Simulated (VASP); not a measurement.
These are PBEsol GGA, VASP's PBE PAW potentials (set 64) (plane waves; VASP 6.6.1) values and carry that method's errors.

VASP input:

INCAR:
```
EDIFF=1E-7   # SCF stop (eV)
GGA=PS
LWAVE=F
LORBIT=11
ENCUT=400   # plane-wave cut-off (eV)
SIGMA=0.05   # width (eV)
LREAL=F   # projection in real space or not
NELM=100   # most electronic steps
PREC=Accurate
SYSTEM=TaAs
ICHARG=11   # fixed density
ISMEAR=0
ALGO=Normal   # blocked Davidson
LCHARG=F
LASPH=T
LMAXMIX=6   # l cut-off of mixed one-centre charges
```

**KPOINTS**
```
k-points along high-symmetry lines
15
Line-mode
Reciprocal
  0.000000   0.000000   0.000000 ! GAMMA
  0.000000   0.500000   0.000000 ! X

  0.000000   0.500000   0.000000 ! X
  0.500000   0.500000   0.000000 ! M

  0.500000   0.500000   0.000000 ! M
  0.000000   0.000000   0.000000 ! GAMMA

  0.000000   0.000000   0.000000 ! GAMMA
  0.500000   0.500000   0.500000 ! R

  0.500000   0.500000   0.500000 ! R
  0.000000   0.500000   0.000000 ! X

  0.500000   0.500000   0.500000 ! R
  0.500000   0.500000   0.000000 ! M
```

POSCAR:
```
TaAs
1
    3.1828796282    -0.0000000000    -0.0000000000
   -0.0000000000     3.1828796282    -0.0000000000
    0.0000000000     0.0000000000     3.1828796282
Ta As
1 1
Direct
  0.0000000000   0.0000000000   0.0000000000
  0.5000000000   0.5000000000   0.5000000000
```

POTCAR, in this order: Ta_pv As (PBE.64 set). Program: vasp_std. Read from the step before: CHGCAR.

The resulting files:

File OSZICAR:
```
       N       E                     dE             d eps       ncg     rms          rms(c)
DAV:   1     0.734346132957E+02    0.73435E+02   -0.74637E+03  2160   0.104E+03
DAV:   2    -0.154780473690E+02   -0.88913E+02   -0.84457E+02  2564   0.262E+02
DAV:   3    -0.179162752323E+02   -0.24382E+01   -0.23630E+01  2740   0.394E+01
DAV:   4    -0.179460749180E+02   -0.29800E-01   -0.28526E-01  2512   0.406E+00
DAV:   5    -0.179465888316E+02   -0.51391E-03   -0.51378E-03  2752   0.415E-01
DAV:   6    -0.179466002106E+02   -0.11379E-04   -0.11379E-04  2552   0.519E-02
DAV:   7    -0.179466005022E+02   -0.29157E-06   -0.29072E-06  2728   0.713E-03
DAV:   8    -0.179466005137E+02   -0.11558E-07   -0.11402E-07  2036   0.118E-03
   1 F= -.17946601E+02 E0= -.17943468E+02  d E =-.626457E-02
```

File OUTCAR:
```
 val. band max:        7.9614139130   @ k =   0.5000   0.5000   0.0000

 cond. band min:       7.9690193138   @ k =   0.3571   0.3571   0.3571



 k-point     1 :       0.0000    0.0000    0.0000
  band No.  band energies     occupation
      1     -26.8586      2.00000
      2     -26.8586      2.00000
      3     -26.8586      2.00000
      4      -6.7109      2.00000
      5       4.7339      2.00000
      6       4.7339      2.00000
      7       7.9422      1.46937
      8       7.9422      1.46937
      9       7.9422      1.46937
     10      10.0417      0.00000
     11      10.0417      0.00000
     12      10.0417      0.00000

 k-point     2 :       0.0000    0.0357    0.0000
  band No.  band energies     occupation
      1     -26.8629      2.00000
      2     -26.8583      2.00000
      3     -26.8583      2.00000
      4      -6.6898      2.00000
      5       4.6994      2.00000
      6       4.7442      2.00000
      7       7.8700      1.99236
      8       7.8714      1.99147
      9       7.8714      1.99146
     10      10.0461      0.00000
     11      10.1234      0.00000
     12      10.1234      0.00000

 k-point     3 :       0.0000    0.0714    0.0000
  band No.  band energies     occupation
      1     -26.8754      2.00000
      2     -26.8571      2.00000
      3     -26.8571      2.00000
      4      -6.6266      2.00000
      5       4.5818      2.00000
      6       4.7751      2.00000
      7       7.6866      2.00000
      8       7.6866      2.00000
      9       7.7135      2.00000
     10      10.0592      0.00000
     11      10.3418      0.00000
     12      10.3418      0.00000

 k-point     4 :       0.0000    0.1071    0.0000
  band No.  band energies     occupation
      1     -26.8955      2.00000
      2     -26.8551      2.00000
      3     -26.8551      2.00000
      4      -6.5223      2.00000
      5       4.3502      2.00000
      6       4.8256      2.00000
      7       7.4382      2.00000
...
```

This cell is a metal: the "val. band max" and "cond. band min" lines only give the levels on the path just below and above the Fermi level, not the edges of a gap. The density is held fixed in this step, so its total energy and stress have no physical meaning. Unless said otherwise, spin-orbit coupling is left out, though it shifts the bands of the heavy elements here.

The structure was generated: TaAs was put into the CsCl type type (Pm-3m), which need not be its known phase. It was relaxed first, which changed the volume by -39 %.
